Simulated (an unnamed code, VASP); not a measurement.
# SrAl2Ge10O24 (glassy 83GeO2-8Al2O3-8SrO (mol %)): VASP beside the unnamed code, part 2 of 2

One calculation is typed for both programs; each brings its own data sets. How far apart do they land? Of the first pair: The structure shown is the start of the unnamed-code relaxation below; VASP solves that cell, so the two are compared at the walk's first step.

VASP 6.6.1 and the unnamed code.

So far. Step 3 (VASP: single point, PBE, start cell, pair 1): The run ends at a pressure of 7.28 GPa, with forces up to 4.9 eV/Å.

**4. Side by side**

Known differences besides the potentials themselves: the cutoff is 420 eV in the unnamed code and 520 eV in VASP (PREC = Accurate, projectors in real space). Total energies have different zeros and are not compared.

Forces on 10 of the 111 atoms, those with the largest forces and the largest differences (eV/Å; atoms numbered as in POSCAR):

```csv
atom,"unnamed code x, y, z","VASP x, y, z"
Ge1,"-2.768, 2.908, 2.853","-2.780, 2.896, 2.793"
Ge21,"0.814, 3.370, -0.514","0.773, 3.352, -0.555"
Ge22,"0.501, 0.462, -0.285","0.526, 0.347, -0.237"
Ge24,"1.083, -1.805, 2.722","1.104, -1.754, 2.673"
Ge27,"-1.661, 3.099, -1.300","-1.599, 3.055, -1.297"
O61,"-0.829, -2.739, 2.181","-0.834, -2.707, 2.136"
O69,"1.765, -2.288, -2.015","1.717, -2.244, -1.959"
O73,"-0.456, -1.973, 2.358","-0.450, -1.901, 2.289"
O99,"-2.068, 1.368, -1.760","-1.981, 1.417, -1.747"
O110,"2.954, -0.904, 0.910","2.872, -0.864, 0.881"
```

The forces differ by 32 meV/Å r.m.s., which is 2.7 % of the r.m.s. force of 1.173 eV/Å (both taken over all components).

**5. The unnamed code: relaxation, PBE**

This run makes the geometry at which the two programs are then compared. The cell compared in this pair holds 1600.65 Å³, against 1670.63 Å³ for the pair before.

The structure compared here is the end of the unnamed-code relaxation.

This is the run of step 2 again, met here at its other cell.

**6. VASP: single point, PBE, relaxed cell, pair 2**

The same cell, functional, mesh and smearing now go to VASP, with its own data sets.

Contents of INCAR:

```
SYSTEM = SrAl2Ge10O24
PREC = Accurate
ENCUT = 600
EDIFF = 1E-06
NELM = 120
ISMEAR = 0
SIGMA = 0.025
LREAL = Auto
ALGO = Normal
GGA = PE
NBANDS = 528
LORBIT = 11
LWAVE = .FALSE.
LCHARG = .FALSE.
ISIF = 2
LASPH = .TRUE.
GGA_COMPAT = .FALSE.
EFERMI = MIDGAP
NCORE = 4
```

Contents of POSCAR:

```
SrAl2Ge10O24
1.0
   11.5537740000     -0.1567850000      0.0276680000
   -0.1567850000     11.9073470000     -0.1612600000
    0.0276680000     -0.1612600000     11.6391090000
Ge Al Sr O
30 6 3 72
Direct
    0.8989100000      0.9520200000      0.8016400000
    0.4580700000      0.4750000000      0.2142600000
    0.4912400000      0.0379700000      0.6498800000
    0.1698000000      0.6796300000      0.8584100000
    0.9835800000      0.9842100000      0.2157600000
    0.6558800000      0.3945400000      0.8068200000
    0.9174600000      0.3288200000      0.6174500000
    0.4762900000      0.9989200000      0.3715500000
    0.3515100000      0.2672800000      0.7495700000
    0.2942000000      0.4505600000      0.9747200000
    0.5793000000      0.2187300000      0.9762900000
    0.1935700000      0.0237600000      0.4241400000
    0.0924300000      0.7445800000      0.1342500000
    0.2043500000      0.3413900000      0.1991600000
    0.9151900000      0.5585200000      0.4716600000
    0.7010500000      0.3930500000      0.1739300000
    0.3083000000      0.1199200000      0.0701400000
    0.9233200000      0.6842100000      0.7352900000
    0.5364800000      0.3763200000      0.5647700000
    0.7648600000      0.9673600000      0.3818200000
    0.9246000000      0.5426200000      0.0904400000
    0.4430100000      0.6158900000      0.4626400000
    0.1854900000      0.4819900000      0.3984100000
    0.4689700000      0.7632800000      0.7163900000
    0.6765000000      0.9705000000      0.9763400000
    0.1638100000      0.2606600000      0.5545000000
    0.7142100000      0.7122800000      0.3788300000
    0.6606300000      0.6519600000      0.8422600000
    0.0494100000      0.1250300000      0.9746500000
    0.7734600000      0.1064600000      0.6208700000
[... 75 atom lines left out ...]
    0.4687600000      0.3346900000      0.2523200000
    0.1184200000      0.7518900000      0.9835900000
    0.7851600000      0.2529400000      0.6370900000
    0.6144300000      0.5104800000      0.2016700000
    0.7885700000      0.3642800000      0.8589900000
    0.4371300000      0.9090500000      0.7051600000
```

Contents of KPOINTS:

```
Automatic mesh
0
Gamma
1 1 1
0 0 0
```

PAW data sets: Ge_d, Al, Sr_sv and O (PBE family, release 64).

Run with:

```console
> mpirun -np 16 vasp_gam
```

Numbers of over 12 decimals in the logs are rounded to 6 here.

The log of the run:

```text
[... set-up lines as in an earlier step ...]
 entering main loop
       N       E                     dE             d eps       ncg     rms          rms(c)
DAV:   1     0.330559034665E+05    0.33056E+05   -0.30586E+05  1296   0.470E+03
DAV:   2     0.722781577044E+04   -0.25828E+05   -0.24599E+05  1056   0.130E+03
DAV:   3     0.306864038886E+03   -0.69210E+04   -0.64789E+04  1136   0.426E+02
DAV:   4    -0.767558484747E+03   -0.10744E+04   -0.10519E+04  1216   0.184E+02
[...]
DAV:  18    -0.720909200438E+03    0.25530E-05   -0.35733E-05  1464   0.260E-02    0.524E-03
DAV:  19    -0.720909199455E+03    0.98335E-06   -0.11039E-05  1256   0.163E-02    0.237E-03
DAV:  20    -0.720909199895E+03   -0.44024E-06   -0.77160E-06  1032   0.862E-03
   1 F= -.72090920E+03 E0= -.72090920E+03  d E =0.000000E+00
```

Parts of OUTCAR (step 6):

```text
  FREE ENERGIE OF THE ION-ELECTRON SYSTEM (eV)
  ---------------------------------------------------
  free  energy   TOTEN  =      -720.9091998953 eV

  energy  without entropy=     -720.9091998953  energy(sigma->0) =     -720.90919990

[... 1 further part left out ...]
```

The run ends at a pressure of -0.41 GPa, with forces up to 0.071 eV/Å.

**7. Comparison**

What differs besides the data sets and the points named for the pairs above, as far as they apply: the cutoff is 420 eV in the unnamed code and 600 eV in VASP (PREC = Accurate, projectors in real space). Total energies have different zeros and are not compared.

Compared:

```csv
quantity,unnamed code,VASP,difference
pressure (GPa),0.02,-0.41,+0.43
gap on the k mesh (eV),2.186,2.157,+0.029
```

Forces on 7 of the 111 atoms, those with the largest forces and the largest differences (eV/Å; atoms numbered as in POSCAR):

```csv
atom,"unnamed code x, y, z","VASP x, y, z"
Ge6,"0.000, -0.006, 0.004","0.056, -0.008, 0.025"
Ge17,"0.006, -0.004, -0.004","0.056, -0.026, -0.015"
Ge23,"-0.010, -0.005, -0.002","-0.001, 0.030, 0.048"
Ge29,"0.001, 0.006, -0.001","-0.030, 0.050, -0.017"
O92,"0.019, 0.007, 0.003","0.022, -0.036, 0.046"
O100,"-0.005, -0.002, -0.002","0.040, -0.057, 0.014"
O110,"0.003, 0.010, -0.001","-0.051, 0.033, -0.030"
```

The forces differ by 21 meV/Å r.m.s., where the r.m.s. force is 0.005 eV/Å in the unnamed code and 0.020 eV/Å in VASP: the atoms lie near their places of rest in the unnamed code, so a percentage would say little (all taken over all components). A gap on the mesh is an upper bound, since the band edges may lie between its points.

**8. Summary of results**

* r.m.s. force difference (single point, PBE, start cell, pair 1): 2.7 % of the r.m.s. force
* r.m.s. force difference (single point, PBE, relaxed cell, pair 2): 21 meV/Å

**Reading.** The r.m.s. force difference is 21 meV/Å (single point, PBE, relaxed cell, pair 2), beyond the 12 meV/Å picked in this series as the mark of a large difference. What causes the difference of the single point, PBE, relaxed cell, pair 2 pair stays open here. How closely two codes agree says nothing of how well the functional describes the real material.

[Lines on the potential files, build, host, timing and source positions are cut from VASP's logs without a mark.]

[Logs are printed without paths, hosts, clocks, repeated set-up lines and the standing remarks that a program may print on its own settings, such as how far it seeks lower states.]

[Hosts, paths, dates, database ids (printed as entryN), source tags and the programs' standing remarks are cut or masked in the printed files.]

[VASP runs that did not converge can be left out without a line of their own.]
